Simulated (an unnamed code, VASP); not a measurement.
# Cross-check of In2Te3 between VASP and the unnamed code

Wanted: the spread between two codes on one cell, functional and k mesh. The cell is taken from a series of runs on this material, whose earlier steps may have relaxed, scaled, displaced or heated it; both programs get it as it stands.

Method: plane waves, with VASP 6.6.1 beside it; PBE, in the unnamed code.

### 1. The starting structure

The cell holds 5 atoms: 3 Te and 2 In. Its edges and angles: a = 4.405 Å, b = 4.405 Å, c = 38.000 Å, α = 90.0°, β = 90.0°, γ = 120.0°. Vacuum lies along c.

### 2. VASP: single point, PBE

A single point takes one fixed geometry, so differences don't come from the geometry; what else differs is listed under the comparison.

Lines of VASP's logs that name or quote its potential files are left out.

The input, INCAR:

```
SYSTEM = In2Te3
PREC = Accurate
ENCUT = 400
EDIFF = 1E-06
NELM = 120
ISMEAR = 0
SIGMA = 0.01
LREAL = .FALSE.
ALGO = Normal
GGA = PE
NBANDS = 28
LORBIT = 11
LWAVE = .FALSE.
LCHARG = .FALSE.
ISIF = 2
LDIPOL = .TRUE.
IDIPOL = 3
DIPOL = 0.5 0.5 0.498
LVHAR = .TRUE.
LASPH = .TRUE.
GGA_COMPAT = .FALSE.
EFERMI = MIDGAP
NELMDL = -8
KPAR = 2
```

The input, POSCAR:

```
In2Te3
1.0
    4.4049310982      0.0000000000      0.0000000000
   -2.2024655491      3.8147822330      0.0000000000
    0.0000000000      0.0000000000     38.0000000000
Te In
3 2
Direct
    1.0000000000      0.0000000000      0.5970625120
    0.3333333333      0.6666666667      0.4886505102
    1.0000000000      0.0000000000      0.4029374880
    0.3333333333      0.6666666667      0.5612687760
    0.6666666666      0.3333333334      0.4414912653
```

The input, KPOINTS:

```
Automatic mesh
0
Gamma
12 12 1
0 0 0
```

The projector-augmented-wave data sets are Te and In_d (PBE family, release 64).

On the command line:

```
$ mpirun -np 2 vasp_std
```

Numbers of over 12 decimals in the logs are rounded to 6 here.

The program printed:

```text
[banner, memory and clock lines left out]
running    2 mpi-ranks, on    1 nodes
 distrk:  each k-point on    1 cores,    2 groups
 distr:  one band on    1 cores,    1 groups

 POSCAR found type information on POSCAR TeIn
 POSCAR found :  2 types and       5 ions
 LDA part: xc-table for (Slater+PW92), standard interpolation
 POSCAR, INCAR and KPOINTS ok, starting setup
 FFT: planning ... GRIDC
 FFT: planning ... GRID_SOFT
 FFT: planning ... GRID
 WAVECAR not read
 entering main loop
       N       E                     dE             d eps       ncg     rms          rms(c)
DAV:   1     0.288657804706E+03    0.28866E+03   -0.14408E+04  1312   0.946E+02
DAV:   2     0.119125149427E+02   -0.27675E+03   -0.27310E+03  1360   0.260E+02
DAV:   3    -0.152370888272E+02   -0.27150E+02   -0.27054E+02  1320   0.102E+02
DAV:   4    -0.162528636712E+02   -0.10158E+01   -0.10152E+01  1468   0.232E+01
DAV:   5    -0.162748427127E+02   -0.21979E-01   -0.21978E-01  1620   0.331E+00
DAV:   6    -0.162755116926E+02   -0.66898E-03   -0.66898E-03  1636   0.467E-01
DAV:   7    -0.162755354043E+02   -0.23712E-04   -0.23712E-04  1652   0.880E-02
DAV:   8    -0.162755364412E+02   -0.10369E-05   -0.10369E-05  1436   0.167E-02    0.795E+00
DAV:   9    -0.159118247875E+02    0.36371E+00   -0.10377E+00  1680   0.144E+01    0.522E+00
DAV:  10    -0.159102136320E+02    0.16112E-02   -0.81789E-01  1316   0.540E+00    0.157E+00
DAV:  11    -0.158976018785E+02    0.12612E-01   -0.16429E-01  1312   0.247E+00    0.721E-01
DAV:  12    -0.158921637043E+02    0.54382E-02   -0.21488E-02  1412   0.139E+00    0.527E-01
DAV:  13    -0.158924371496E+02   -0.27345E-03   -0.61265E-03  1216   0.329E-01    0.176E-01
DAV:  14    -0.158924715153E+02   -0.34366E-04   -0.17957E-03  1504   0.216E-01    0.998E-02
[...]
DAV:  21    -0.158926711382E+02   -0.54421E-05   -0.42471E-07   860   0.365E-03    0.680E-03
DAV:  22    -0.158926795050E+02   -0.83668E-05   -0.25094E-07   760   0.246E-03    0.331E-03
DAV:  23    -0.158927057125E+02   -0.26207E-04   -0.15978E-06   912   0.316E-03    0.885E-04
DAV:  24    -0.158927137816E+02   -0.80691E-05   -0.23037E-07   856   0.188E-03    0.144E-03
DAV:  25    -0.158927183686E+02   -0.45870E-05   -0.60876E-08   776   0.133E-03    0.121E-03
DAV:  26    -0.158927218087E+02   -0.34400E-05   -0.44229E-08   788   0.103E-03    0.331E-04
DAV:  27    -0.158927232267E+02   -0.14180E-05   -0.13049E-08   728   0.697E-04    0.299E-04
DAV:  28    -0.158927240686E+02   -0.84191E-06   -0.98487E-09   720   0.429E-04
   1 F= -.15892724E+02 E0= -.15892724E+02  d E =0.000000E+00
```

Hardware: 2 MPI ranks of AMD EPYC 9B14 (Zen 4), shared host.

From OUTCAR (step 2):

```text
ion  position               nearest neighbor table
   1  0.000  0.000  0.597-   4 2.88   4 2.88   4 2.88
   2  0.333  0.667  0.489-   4 2.76   5 3.11   5 3.11   5 3.11
   3  0.000  0.000  0.403-   5 2.93   5 2.93   5 2.93
   4  0.333  0.667  0.561-   2 2.76   1 2.88   1 2.88   1 2.88
   5  0.667  0.333  0.441-   3 2.93   3 2.93   3 2.93   2 3.11   2 3.11   2 3.11

  LATTYP: Found a hexagonal cell.
 ALAT       =     4.4049310982
 C/A-ratio  =     8.6266956629

 Subroutine GETGRP returns: Found  6 space group operations
 (whereof  6 operations were pure point group operations)

The static configuration has the point symmetry C_3v.

 Found     19 irreducible k-points:

   k-points           NKPTS =     19   k-points in BZ     NKDIM =     19   number of bands    NBANDS=     28

   dimension x,y,z NGX =    30 NGY =   30 NGZ =  250
   dimension x,y,z NGXF=    60 NGYF=   60 NGZF=  500

   ENCUT  =  400.0 eV  29.40 Ry    5.42 a.u.   7.18  7.18 61.97*2*pi/ulx,y,z

   NELECT =      44.0000    total number of electrons

 k-points in reciprocal lattice and weights: Automatic mesh
   0.00000000  0.00000000  0.00000000       0.007
   0.08333333  0.00000000  0.00000000       0.042
   0.16666667 -0.00000000  0.00000000       0.042
   0.25000000  0.00000000  0.00000000       0.042
   0.33333333 -0.00000000  0.00000000       0.042
   0.41666667 -0.00000000  0.00000000       0.042
   0.50000000  0.00000000  0.00000000       0.021
   0.08333333  0.08333333  0.00000000       0.042
   0.16666667  0.08333333  0.00000000       0.083
[...]
0.33333333  0.25000000  0.00000000       0.083
   0.33333333  0.33333333  0.00000000       0.014

 dipolmoment           0.000000      0.000000     -0.078056 electrons x Angstroem

 average (electrostatic) potential at core
       1 -96.8137       2 -96.1649       3 -95.9700       4-103.9739       5-103.4263

 E-fermi :  -2.1457

 k-point     1 :       0.0000    0.0000    0.0000
  band No.  band energies     occupation
    ...
     18      -3.4865      2.00000
     19      -2.8154      2.00000
     20      -2.8154      2.00000
     21      -2.6007      2.00000
     22      -2.6007      2.00000
     23      -1.8392      0.00000
     24      -1.1074      0.00000
     25       0.5014      0.00000
     26       1.1032      0.00000
     27       1.1032      0.00000
    ...

 k-point     2 :       0.0833    0.0000    0.0000
  band No.  band energies     occupation
    ...
     18      -3.5719      2.00000
     19      -3.2348      2.00000
     20      -3.0273      2.00000
     21      -2.7874      2.00000
     22      -2.4997      2.00000
     23      -1.4970      0.00000
     24      -0.7801      0.00000
     25       0.7627      0.00000
     26       0.8962      0.00000
     27       1.2203      0.00000
    ...

 k-point     3 :       0.1667   -0.0000    0.0000
  band No.  band energies     occupation
    ...
     18      -3.9301      2.00000
     19      -3.5115      2.00000
     20      -3.3641      2.00000
     21      -3.1463      2.00000
     22      -2.4521      2.00000
     23      -1.1338      0.00000
     24      -0.5050      0.00000
     25       0.5384      0.00000
     26       1.1755      0.00000
     27       1.4917      0.00000
    ...

  Total       -0.0511341     -0.0511341      0.0692004     -0.0000000     -0.0000000      0.0000000
  in kB       -0.1283005     -0.1283005      0.1736309     -0.0000000     -0.0000000      0.0000000
  external PRESSURE =      -0.0276567 kB  Pullay stress =       0.0000000 kB

  energy-cutoff  :      400.00
  volume of cell :      638.55
      direct lattice vectors                 reciprocal lattice vectors
     4.404931098  0.000000000  0.000000000     0.227018307  0.131069081  0.000000000
    -2.202465549  3.814782233  0.000000000     0.000000000  0.262138161  0.000000000
     0.000000000  0.000000000 38.000000000     0.000000000  0.000000000  0.026315789

 POSITION                                       TOTAL-FORCE (eV/Angst)
 -----------------------------------------------------------------------------------
      0.00000      0.00000     22.68838        -0.000000      0.000000      0.013310
     -0.00000      2.54319     18.56872         0.000000      0.000000     -0.000179
      0.00000      0.00000     15.31162         0.000000      0.000000     -0.014593
     -0.00000      2.54319     21.32821        -0.000000      0.000000      0.003237
      2.20247      1.27159     16.77667        -0.000000     -0.000000     -0.001775
 -----------------------------------------------------------------------------------
    total drift:                                0.000000     -0.000000      0.003025

  FREE ENERGIE OF THE ION-ELECTRON SYSTEM (eV)
  ---------------------------------------------------
  free  energy   TOTEN  =       -15.8927240686 eV

  energy  without entropy=      -15.8927240686  energy(sigma->0) =      -15.89272407

 vacuum level on the upper side and lower side of the slab         2.248         3.088

 total charge
# of ion       s       p       d       tot
------------------------------------------
    1        1.380   1.984   0.018   3.382
    2        1.382   1.988   0.020   3.390
    3        1.386   1.967   0.017   3.370
    4        0.858   0.613   9.878  11.349
    5        0.808   0.560   9.892  11.260
--------------------------------------------------
tot          5.814   7.111  19.825  32.751

[... 3 further parts left out ...]
```

### 3. The unnamed code: single point, PBE

The unnamed code runs on its PAW soft_1 files.

The same cell, functional and mesh now go to the unnamed code, which takes its cutoff from its data sets.

The input, input.yaml:

```yaml
crystal:
  lattice:
    - [4.4049310982, 0.0, 0.0]
    - [-2.2024655491, 3.814782233, 0.0]
    - [0.0, 0.0, 38.0]
  atoms:
    - { symbol: Te, position: [0.0, 0.0, 0.597062512] }
    - { symbol: In, position: [0.3333333333, 0.6666666667, 0.561268776] }
    - { symbol: Te, position: [0.3333333333, 0.6666666667, 0.4886505102] }
    - { symbol: In, position: [0.6666666667, 0.3333333333, 0.4414912653] }
    - { symbol: Te, position: [0.0, 0.0, 0.402937488] }
  periodic: [true, true, false]
kpoints:
  mp_grid: { grid: [12, 12, 1] }
hamiltonian:
  xc: pbe
  pseudopotentials: { kind: paw, paw: { folder: soft_1 } }
scf:
  occupations: { method: fixed }
  n_extra_bands: 60
output:
  optics: { e_range: [0, 12], de: 0.05, sigma: 0.1 }
```

On the command line:

```
$ dft run input.yaml --threads 4 --pin off --max-ram 17510MiB --backend cpu --events-out ev --progress --plain --runs-dir out
```

The program printed:

```text
scf.n_extra_bands = 60 over 37 filled bands (N_el = 74.0): the run solves 97 bands
Engine: dft, aarch64-unknown-linux-gnu
Pseudopotentials: kind: paw
Pseudopotential: Te, paw, valence charge 16, recommended cutoff 420 eV (normal), soft_1/Te.paw
Pseudopotential: In, paw, valence charge 13, recommended cutoff 420 eV (normal), soft_1/In.paw
Functional definition: PBE
  parameter kappa = 0.804
  parameter beta = 0.066725
  exchange = pbe_x(kappa = kappa, mu = beta*pi^2/3)
  correlation = pbe_c(beta = beta)
Crystal: 5 atoms, lattice volume = 638.546 Å³
Basis set: ecut = 420 eV, 12577 PW (Γ)
Bands: 97, of which v1, the nominal top of the filled ones, is band 37 counted from 1 (36 counted from 0)
Symmetry: 6 space group operations
Space group: P3m1 (ITA 156), of the structure as read, at distance tolerance 8.6e-5 Å
k-points: 19 of 144 (time reversal used)
Non-local potential: Te, projectors of the file, l = 0: 2, l = 1: 2, l = 2: 2, l = 3: 1
Non-local potential: In, projectors of the file, l = 0: 2, l = 1: 2, l = 2: 2, l = 3: 1
PAW form: soft (Blöchl's): semilocal exchange-correlation on the pseudo side does not see the compensation charge
PAW one-centre angular grid: Te, 590 points (default); XC on 64 Gauss nodes
PAW one-centre angular grid: In, 590 points (default); XC on 64 Gauss nodes
Initial density: superposition of atomic densities (neutral atoms: chi_scale 0, normalization atom)
Initial wavefunctions: pseudopotential atomic-orbital guess
Functional: x = pbe(κ = 0.804, μ = 0.219515), c = pbe(β = 0.066725)
iter 1 solved again at ethr=2.58e-3 eV; its pass at ethr=3.10e-3 eV (dr2=1.91e0 eV) is discarded
SCF iter   1: F=—  HF=-32137.694819 eV  |F-HF|=—  |Δ(HF+E_count)|=         —  Δρ=1.10e-2  dr2=1.90e0  ethr=2.58e-3  ⟨swp⟩=1.0  Hψ=8862  notcnv=0  defer=1094
preconditioner: auto → Resta (q_TF=auto, 1.905 Å⁻¹)  ε∞=1.2  [insulator: Δε(μ)=1.094 eV  Ē_g=19.816 eV  n_scr=88 (ndim 8)  ℏωp=9.7 eV  f_vac=0.701  ε∞_Penn≈1.2  vacuum switching on, ρ_ref=2.8e-2 e/Å³]
SCF iter   2: F=—  HF=-32139.041559 eV  |F-HF|=—  |Δ(HF+E_count)|=    1.35e0  Δρ=1.51e-2  dr2=7.98e1  ethr=2.56e-3  ⟨swp⟩=3.7  Hψ=3594  notcnv=0  defer=1099  recentre
SCF iter   3: F=—  HF=-32137.679337 eV  |F-HF|=—  |Δ(HF+E_count)|=    1.36e0  Δρ=9.50e-3  dr2=2.82e0  ethr=2.56e-3  ⟨swp⟩=3.8  Hψ=2855  notcnv=0  defer=1102
SCF iter   4: F=—  HF=-32137.504435 eV  |F-HF|=—  |Δ(HF+E_count)|=   1.75e-1  Δρ=7.88e-3  dr2=1.42e0  ethr=2.56e-3  ⟨swp⟩=1.1  Hψ=2129  notcnv=0  defer=1101
SCF iter   5: F=—  HF=-32137.391781 eV  |F-HF|=—  |Δ(HF+E_count)|=   1.13e-1  Δρ=5.84e-3  dr2=6.21e-1  ethr=1.92e-3  ⟨swp⟩=1.9  Hψ=974  notcnv=0  defer=1082
SCF iter   6: F=—  HF=-32137.407687 eV  |F-HF|=—  |Δ(HF+E_count)|=   1.59e-2  Δρ=2.82e-3  dr2=8.39e-1  ethr=8.40e-4  ⟨swp⟩=2.7  Hψ=2125  notcnv=0  defer=1102
SCF iter   7: F=—  HF=-32137.444906 eV  |F-HF|=—  |Δ(HF+E_count)|=   3.72e-2  Δρ=2.11e-3  dr2=1.23e0  ethr=8.40e-4  ⟨swp⟩=2.4  Hψ=1485  notcnv=0  defer=1102
SCF iter   8: F=—  HF=-32137.436161 eV  |F-HF|=—  |Δ(HF+E_count)|=   8.75e-3  Δρ=1.93e-3  dr2=1.23e0  ethr=8.40e-4  ⟨swp⟩=1.7  Hψ=1678  notcnv=0  defer=1101
SCF iter   9: F=—  HF=-32137.356514 eV  |F-HF|=—  |Δ(HF+E_count)|=   7.96e-2  Δρ=8.83e-4  dr2=2.19e-1  ethr=8.40e-4  ⟨swp⟩=2.1  Hψ=1007  notcnv=0  defer=1101
[...]
SCF iter  11: F=—  HF=-32137.339478 eV  |F-HF|=—  |Δ(HF+E_count)|=   2.30e-4  Δρ=1.63e-4  dr2=4.86e-4  ethr=3.38e-6  ⟨swp⟩=3.2  Hψ=1581  notcnv=0  defer=1102
SCF iter  12: F=—  HF=-32137.339428 eV  |F-HF|=—  |Δ(HF+E_count)|=   5.00e-5  Δρ=6.60e-5  dr2=7.08e-4  ethr=6.56e-7  ⟨swp⟩=2.9  Hψ=1550  notcnv=0  defer=1102
SCF iter  13: F=—  HF=-32137.339382 eV  |F-HF|=—  |Δ(HF+E_count)|=   4.65e-5  Δρ=2.01e-5  dr2=5.18e-5  ethr=6.56e-7  ⟨swp⟩=1.9  Hψ=907  notcnv=0  defer=1094
SCF iter  14: F=—  HF=-32137.339378 eV  |F-HF|=—  |Δ(HF+E_count)|=   3.66e-6  Δρ=9.45e-6  dr2=3.80e-6  ethr=6.99e-8  ⟨swp⟩=2.4  Hψ=1147  notcnv=0  defer=1091
SCF iter  15: F=—  HF=-32137.339551 eV  |F-HF|=—  |Δ(HF+E_count)|=   1.73e-4  Δρ=3.85e-6  dr2=1.61e-7  ethr=5.14e-9  ⟨swp⟩=2.3  Hψ=2207  notcnv=0  defer=1075
SCF iter  16: F=—  HF=-32137.339551 eV  |F-HF|=—  |Δ(HF+E_count)|=   2.87e-8  Δρ=1.56e-6  dr2=3.70e-8  ethr=2.17e-10  ⟨swp⟩=3.2  Hψ=1639  notcnv=0  defer=1075
SCF iter  17: F=—  HF=-32137.339551 eV  |F-HF|=—  |Δ(HF+E_count)|=   2.10e-9  Δρ=5.83e-7  dr2=4.46e-9  ethr=5.00e-11  ⟨swp⟩=2.5  Hψ=1339  notcnv=0  defer=1075
SCF iter  18: F=—  HF=-32137.339551 eV  |F-HF|=—  |Δ(HF+E_count)|=  1.53e-10  Δρ=1.79e-7  dr2=8.24e-10  ethr=6.03e-12  ⟨swp⟩=2.8  Hψ=1386  notcnv=0  defer=1075
SCF iter  19: F=—  HF=-32137.339551 eV  |F-HF|=—  |Δ(HF+E_count)|=  2.07e-10  Δρ=6.37e-8  dr2=3.40e-11  ethr=1.11e-12  ⟨swp⟩=2.4  Hψ=1115  notcnv=0  defer=1075
SCF iter  20: F=-32137.339551 eV  HF=-32137.339551 eV  |F-HF|=4.37e-11  |Δ(HF+E_count)|=  1.31e-10  Δρ=1.82e-8  dr2=1.41e-12  ethr=1.00e-12  ⟨swp⟩=32.0  Hψ=27405  notcnv=0
SCF 1 converged in 20 iterations: F = -32137.339551 eV  dr2 = 1.41e-12
  greatest PAW one-centre occupation: 0.998 electrons in one spin orbital (limit 2), on the Te atom at site 2 (counted from 0), in its partial waves of l = 2
Optics k sum: 0 of 19 k-points
Optics k sum: 1 of 19 k-points
[...]
Optics k sum: 19 of 19 k-points
NSCF: frozen V_eff on 1 k-points
NSCF: frozen V_eff on 1 k-points
[...]
SCF converged after 20 iterations
Free energy (F): -32137.339551 eV
Harris-Foulkes:  -32137.339551 eV  (|F-HF|=4.37e-11)
Internal energy: -32137.339551 eV  (E = F + TS)
E sigma→0 (E₀):  -32137.339551 eV
Fermi energy:    -5.114928 eV
--- Per-component energies (eV) ---
  E_band       = -1859.444615
  E_kinetic    = 950.060836
  E_local      = -192134.411344  (includes V_loc(G=0)·N_el)
  E_nonlocal   = 853.181873
  E_hartree    = 95349.380934
  E_xc         = -649.736257
  E_vxc        = -479.860325  (∫ρ·V_xc dr)
  E_paw        = -22435.310936  (= ΣΔE_a)
  E_vpaw       = -1747.178073  (= ΣTr[D̂ρ^β])
  E_aug_tail   = 0.000577  (compensation charges beyond the density's cutoff)
  E_ewald      = 85929.494767
  E_smearing   = -0.000000  (= −TS)
  E_closure    = -0.000000  (closes the sum)
  Σ components = -32137.339551   (vs F -32137.339551, Δ=0.00e0)
--- Band table (eV; the first three rows and the last of 19) ---
  k-point 0: bands = [... 33 lower, -5.4779, -5.4779, -5.2631, -5.2631, -4.4848, -3.7619, -2.1578 (-2.1577°), -1.5459 (-1.5459°), ... 56 higher]
  k-point 1: bands = [... 33 lower, -5.8977, -5.6895, -5.4490, -5.1624, -4.1461, -3.4359, -1.8935 (-1.8935°), -1.7581 (-1.7581°), ... 56 higher]
  k-point 2: bands = [... 33 lower, -6.1780, -6.0258, -5.8094, -5.1149, -3.7871, -3.1609, -2.1163 (-2.1163°), -1.4808 (-1.4808°), ... 56 higher]
  k-point 18: bands = [... 33 lower, -7.3150, -7.0510, -6.6849, -5.5023, -3.5586, -3.4147, -1.8450, -1.0430, ... 56 higher]
  ° read free of the cell's end (the report's vacuum.weakly_bound_levels)
  °? not known for the slab's own: over its row's bound_up_to_ev there, or no deeper under its free states than its continued_xc_part_ev in size
```

Run time: 2.9 min. Hardware: 4 threads of Arm Neoverse V2, shared host; peak memory 2.2 GiB.

### 4. Side by side

Known differences besides the potentials themselves: fixed occupations in the unnamed code, narrow Gaussian smearing in VASP; the unnamed code cuts the interaction across the vacuum, VASP repeats the sheet with a dipole correction (LDIPOL); the data sets hold 74 valence electrons in the unnamed code (on its PAW soft_1 files) and 44 in VASP; the cutoff is 420 eV in the unnamed code and 400 eV in VASP. Total energies have different zeros and are not compared.

Compared:

| quantity | unnamed code | VASP | difference |
| --- | --- | --- | --- |
| gap on the k mesh (eV) | 0.630 | 0.613 | +0.017 |

A gap on the mesh is an upper bound, since the band edges may lie between its points. Where the cell holds vacuum, a pressure given here is an average over it and none of the material.

### 5. Results

| Quantity | Value |
| --- | --- |
| difference in gap on the k mesh (single point, PBE) | 0.017 eV |

**Reading.** The difference in gap on the k mesh is 0.017 eV (single point, PBE), within the 0.08 eV picked in this series as the mark of a large difference. The data sets hold unlike numbers of valence electrons (74 in the unnamed code and 44 in VASP), so part of the differences may come from the potentials. Such differences can come from data sets, numerical settings and the points named under the comparisons, not from the functional's error against experiment.

[Lines on the potential files, build, host, timing and source positions are cut from VASP's logs without a mark.]

[Logs are printed without paths, hosts, clocks, repeated set-up lines and the standing remarks that a program may print on its own settings, such as how far it seeks lower states.]

[Hosts, paths, dates, database ids (printed as entryN), source tags and the programs' standing remarks are cut or masked in the printed files.]

[VASP runs that did not converge can be left out without a line of their own.]
